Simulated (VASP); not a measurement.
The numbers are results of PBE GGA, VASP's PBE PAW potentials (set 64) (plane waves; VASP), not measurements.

VASP ran on this input.

### INCAR
```
# general
SYSTEM     = Cd32Te31
PREC       = Normal
ENCUT      = 400
LREAL      = Auto
LASPH      = .TRUE.
ISYM       = 0
NELECT     = 572.0

# electronic loop
EDIFF      = 1E-6
NELM       = 100
NELMIN     = 4
ALGO       = Fast
LMAXMIX    = 4

# smearing
ISMEAR     = 0
SIGMA      = 0.05

# functional
GGA        = PE

# spin
ISPIN      = 2
MAGMOM     = 63*0.0317
NUPDOWN    = 2

# output
LWAVE      = .TRUE.
LCHARG     = .FALSE.
LORBIT     = 11

# other
LHYPERFINE = .TRUE.
```

POSCAR:
```
Cd32Te31
1
   13.2498873591     0.0000000000     0.0000000000
    0.0000000000    13.2498873591     0.0000000000
    0.0000000000     0.0000000000    13.2498873591
Cd Te
32 31
Direct
  0.5025905207   0.0000529960   0.9989377159
  0.7521754394   0.2538010526   0.0037757913
  0.7524129258   0.0032308514   0.2511858209
  0.9982257889   0.0025499146   0.0006621804
  0.2571827065   0.2548699967   0.0064260210
  0.5014771518   0.4965812560   0.0069865153
  0.7482483633   0.7443838295   0.0048834118
  0.2502101985   0.0001919017   0.2494983669
  0.5336705515   0.2481992356   0.2834349997
  0.7242127124   0.4830192170   0.2941851021
  0.5018657487   0.0028494559   0.5031561931
  0.6939632747   0.2761349852   0.4349902876
  0.7471358392   0.0080536404   0.7436138831
  0.9958085476   0.4952650075   0.0029517856
  0.2507124697   0.7489546351   0.0001347352
  0.9943283128   0.2518050381   0.2496043935
  0.2537397951   0.4928201946   0.2472056864
  0.5057206723   0.7486716939   0.2484956718
  0.9943506756   0.0060702526   0.4968756902
  0.2485355103   0.2507719667   0.4982836038
  0.5128093234   0.5039432051   0.4929832707
  0.7515932925   0.7518724687   0.4970657113
  0.2503866761   0.0018682375   0.7496071246
  0.5050735506   0.2475615737   0.7471571251
  0.7561332392   0.4917360727   0.7466012549
  0.0015679739   0.7484331338   0.2496646669
  0.9965062835   0.4957058673   0.5043297969
  0.2519564754   0.7479725454   0.4993058805
  0.9917041718   0.2561226367   0.7409476498
  0.2536227819   0.4964201456   0.7481214730
  0.5012329601   0.7490470700   0.7511668627
  0.9993949944   0.7495593218   0.7502474974
  0.6268633205   0.1252029376   0.1256568577
  0.8649706788   0.3822640675   0.1365247578
  0.8661341946   0.1345088794   0.3774537704
  0.1252200320   0.1283619548   0.1259482963
  0.3917443472   0.3651101217   0.1406213798
  0.6306182630   0.6163618451   0.1348916345
  0.8748286879   0.8738511594   0.1258289393
  0.3754598977   0.1237632971   0.3766896879
  0.8772946607   0.6249009709   0.3775726571
  0.6308095787   0.1367885642   0.6119104869
  0.8587636877   0.3656760710   0.6069458715
  0.8738956767   0.1288078050   0.8736948212
  0.1267237380   0.6214551370   0.1250873638
  0.3774551081   0.8745644520   0.1250211512
  0.1232731361   0.3754440802   0.3739749673
  0.3782187959   0.6228879096   0.3715884397
  0.6250306342   0.8774672711   0.3744303463
  0.1229305129   0.1265136940   0.6238698602
  0.3832608626   0.3754731748   0.6178842678
  0.6308614996   0.6242654582   0.6252627448
  0.8744123884   0.8781576921   0.6247534288
  0.3772305951   0.1266023051   0.8752023919
  0.6252766144   0.3753004670   0.8754462598
  0.8742655532   0.6226263389   0.8752216023
  0.1242136374   0.8764027509   0.3763341654
  0.1259419150   0.6225984501   0.6247782746
  0.3764161480   0.8735924674   0.6251284575
  0.1251961186   0.3726043433   0.8744905079
  0.3778667018   0.6216400262   0.8770519738
  0.6289670631   0.8755376980   0.8735115068
  0.1251690247   0.8753702107   0.8758449608
```

**KPOINTS**
```
Automatic mesh
0
Gamma
 1 1 1
0 0 0
```

POTCAR, in this order: Cd Te (PBE.64 set). Program: vasp_gam. Read from the step before: WAVECAR.

Output of the run:

### OSZICAR
```
       N       E                     dE             d eps       ncg     rms          rms(c)
DAV:   1    -0.141126423911E+03   -0.14113E+03   -0.49283E-06  1192   0.710E-03    0.518E-03
RMM:   2    -0.141126423867E+03    0.44267E-07   -0.17103E-06   888   0.261E-03    0.280E-03
RMM:   3    -0.141126423847E+03    0.20518E-07   -0.34295E-07   893   0.900E-04    0.210E-03
RMM:   4    -0.141126423803E+03    0.44027E-07   -0.94229E-08   511   0.455E-04
   1 F= -.14112642E+03 E0= -.14112642E+03  d E =-.821691E-14  mag=     2.0000
```

### OUTCAR
```
------------------------ aborting loop because EDIFF is reached ----------------------------------------
  FORCE on cell =-STRESS in cart. coord.  units (eV):
  Direction    XX          YY          ZZ          XY          YZ          ZX
  --------------------------------------------------------------------------------------
  Total        5.9620883      8.4302296      5.6520392      1.1775510      1.2425265     -0.6643703
  in kB        4.1065057      5.8064866      3.8929533      0.8110615      0.8558146     -0.4575981
  external PRESSURE =       4.6019819 kB  Pullay stress =       0.0000000 kB
  volume of cell :     2326.14
      direct lattice vectors                 reciprocal lattice vectors
    13.249887359  0.000000000  0.000000000     0.075472340  0.000000000  0.000000000
     0.000000000 13.249887359  0.000000000     0.000000000  0.075472340  0.000000000
     0.000000000  0.000000000 13.249887359     0.000000000  0.000000000  0.075472340
  FREE ENERGIE OF THE ION-ELECTRON SYSTEM (eV)
  ---------------------------------------------------
  free  energy   TOTEN  =      -141.1264238027 eV

  energy  without entropy=     -141.1264238027  energy(sigma->0) =     -141.12642380

 total charge

# of ion       s       p       d       tot
------------------------------------------
    1        0.465   0.280   9.531  10.276
    2        0.465   0.283   9.530  10.278
    3        0.467   0.290   9.529  10.286
    4        0.465   0.273   9.531  10.269
    5        0.463   0.263   9.532  10.258
    6        0.464   0.278   9.530  10.273
    7        0.465   0.270   9.531  10.266
    8        0.465   0.278   9.531  10.273
    9        0.511   0.221   9.521  10.253
   10        0.522   0.185   9.523  10.230
   11        0.466   0.287   9.530  10.283
   12        0.519   0.182   9.519  10.221
   13        0.464   0.271   9.531  10.266
   14        0.465   0.269   9.531  10.265
   15        0.466   0.278   9.530  10.274
   16        0.466   0.286   9.530  10.281
   17        0.467   0.280   9.530  10.277
   18        0.467   0.287   9.530  10.284
   19        0.465   0.274   9.531  10.270
   20        0.466   0.282   9.530  10.278
   21        0.485   0.230   9.530  10.245
   22        0.466   0.286   9.530  10.283
   23        0.466   0.273   9.531  10.269
   24        0.466   0.282   9.530  10.277
   25        0.467   0.282   9.530  10.278
   26        0.465   0.278   9.531  10.274
   27        0.466   0.284   9.530  10.280
   28        0.465   0.273   9.531  10.268
   29        0.464   0.265   9.532  10.260
   30        0.464   0.270   9.531  10.265
   31        0.465   0.276   9.530  10.271
   32        0.465   0.272   9.531  10.268
   33        1.358   2.039   0.017   3.414
   34        1.360   2.022   0.016   3.398
   35        1.360   2.029   0.017   3.405
   36        1.356   2.038   0.016   3.410
   37        1.361   2.019   0.015   3.395
   38        1.360   2.028   0.017   3.404
   39        1.356   2.042   0.016   3.414
   40        1.358   2.038   0.017   3.413
   41        1.358   2.037   0.017   3.411
   42        1.362   2.022   0.017   3.400
   43        1.365   2.011   0.016   3.391
   44        1.356   2.039   0.016   3.411
   45        1.356   2.040   0.016   3.412
   46        1.356   2.041   0.016   3.413
   47        1.357   2.045   0.017   3.418
   48        1.358   2.034   0.017   3.409
   49        1.356   2.046   0.017   3.419
   50        1.356   2.041   0.016   3.414
   51        1.359   2.025   0.015   3.400
   52        1.358   2.037   0.017   3.412
   53        1.356   2.042   0.016   3.415
   54        1.356   2.039   0.016   3.412
   55        1.357   2.043   0.016   3.417
   56        1.356   2.040   0.016   3.412
   57        1.358   2.032   0.016   3.406
   58        1.356   2.039   0.016   3.411
   59        1.356   2.042   0.016   3.414
   60        1.359   2.022   0.015   3.396
   61        1.356   2.038   0.016   3.410
   62        1.358   2.031   0.016   3.405
   63        1.358   2.039   0.016   3.412
--------------------------------------------------
tot         57.159  71.663 305.449 434.270

 magnetization (x)

# of ion       s       p       d       tot
------------------------------------------
    1        0.007   0.002   0.001   0.009
    2        0.012   0.001  -0.000   0.013
    3        0.012   0.000  -0.000   0.012
    4        0.011   0.001  -0.000   0.012
    5        0.006   0.000   0.000   0.006
    6        0.012   0.001  -0.000   0.013
    7        0.007   0.002   0.001   0.010
    8        0.006   0.002   0.001   0.009
    9        0.051   0.023   0.001   0.076
   10        0.081   0.020  -0.001   0.100
   11        0.012   0.000  -0.000   0.012
   12        0.021   0.026   0.005   0.051
   13        0.005   0.002   0.000   0.007
   14        0.006   0.001   0.000   0.007
   15        0.012   0.001  -0.000   0.012
   16        0.011   0.001  -0.000   0.012
   17        0.014   0.001  -0.000   0.014
   18        0.013   0.000  -0.000   0.013
...
```
(Selected blocks of OUTCAR.)

File OUTCAR:
```
 val. band max:        2.7194177576   @ k =   0.0000   0.0000   0.0000

 cond. band min:       2.5327358443   @ k =   0.0000   0.0000   0.0000


 Fermi energy:         2.9889825793

 spin component 1

 k-point     1 :       0.0000    0.0000    0.0000
  band No.  band energies     occupation
      1      -9.1050      1.00000
      2      -8.9118      1.00000
      3      -8.9085      1.00000
      4      -8.8872      1.00000
      5      -8.8829      1.00000
      6      -8.8813      1.00000
      7      -8.8630      1.00000
      8      -8.8196      1.00000
      9      -8.8099      1.00000
     10      -8.8091      1.00000
     11      -8.8005      1.00000
     12      -8.7956      1.00000
     13      -8.7890      1.00000
     14      -8.7837      1.00000
     15      -8.7777      1.00000
     16      -8.7713      1.00000
     17      -8.7662      1.00000
     18      -8.7587      1.00000
     19      -8.7516      1.00000
     20      -8.7388      1.00000
     21      -8.7277      1.00000
     22      -8.6987      1.00000
     23      -8.6980      1.00000
     24      -8.6849      1.00000
     25      -8.6812      1.00000
     26      -8.6693      1.00000
     27      -8.6579      1.00000
     28      -8.6418      1.00000
     29      -8.6159      1.00000
     30      -8.5887      1.00000
     31      -8.5344      1.00000
     32      -6.5203      1.00000
     33      -6.4993      1.00000
     34      -6.4887      1.00000
     35      -6.4667      1.00000
     36      -6.4456      1.00000
     37      -6.4389      1.00000
     38      -6.4332      1.00000
     39      -6.4291      1.00000
     40      -6.4253      1.00000
     41      -6.4219      1.00000
     42      -6.4160      1.00000
     43      -6.4104      1.00000
     44      -6.4083      1.00000
     45      -6.4064      1.00000
     46      -6.4030      1.00000
     47      -6.4024      1.00000
     48      -6.3987      1.00000
     49      -6.3981      1.00000
...
```

This is a single-point run with fixed ions: its electronic loop converged, but the geometry isn't shown to be relaxed. NUPDOWN = 2 forces a triplet. Its highest filled spin-up level (2.72 eV) lies above the lowest empty spin-down level (2.53 eV), so this should not be taken for the ground state, nor the two levels for a band gap. The cell is charged, with a uniform compensating background.  The supercell is sampled at Γ alone, which is coarse: total energies, pressure and levels can be off, energies of defects by several tenths of an eV. Unless said otherwise, spin-orbit coupling is left out, though it shifts the bands of the heavy elements here.

The cell is a supercell with a defect, built from CdTe (zinc blende): vac_Te, charge -2.
